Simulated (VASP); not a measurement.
Given:

```
CELL_PARAMETERS angstrom
      4.13750     0.00000     0.00000
     -2.06875     3.58318     0.00000
      0.00000     0.00000     5.26362
ATOMIC_POSITIONS crystal
  Pb 0.33333 0.66667 0.96264
  Pb 0.66667 0.33333 0.46264
  O  0.33333 0.66667 0.41236
  O  0.66667 0.33333 0.91236
```

The numbers are results of PBEsol GGA, VASP's PBE PAW potentials (set 64) (plane waves; VASP 6.6.1), not measurements. Numerical set-up: 620 eV cut-off, 6×6×4 Γ-centred mesh, Gaussian smearing of 0.050 eV, potentials Pb_d O.

Energy and stress use the plane-wave basis of the starting cell, which is already compressed, at a pressure of about 5 GPa.

Problem. The ions, cell shape and volume at an external pressure of 10.0 GPa are relaxed. Give the cell that the relaxation ends in.

Solution. 
```
CELL_PARAMETERS angstrom
      4.09372     0.00000     0.00000
     -2.04686     3.54526     0.00000
      0.00000     0.00000     5.09544
ATOMIC_POSITIONS crystal
  Pb 0.33333 0.66667 0.94917
  Pb 0.66667 0.33333 0.44917
  O  0.33333 0.66667 0.42583
  O  0.66667 0.33333 0.92583
```
Space group P6_3mc (186), at a tolerance of 0.03 Å.

Problem. How do energy and volume change from the first to the last step?

Solution. The energy (σ→0) changes by +46.4 meV/atom and the volume by -5.2 %, in 15 ionic steps.

The structure was generated: PbO was put into the wurtzite type (P6_3mc), which need not be its known phase. This run relaxes it under an external pressure of 10 GPa. Symmetry was kept, so distortions that lower it aren't found.
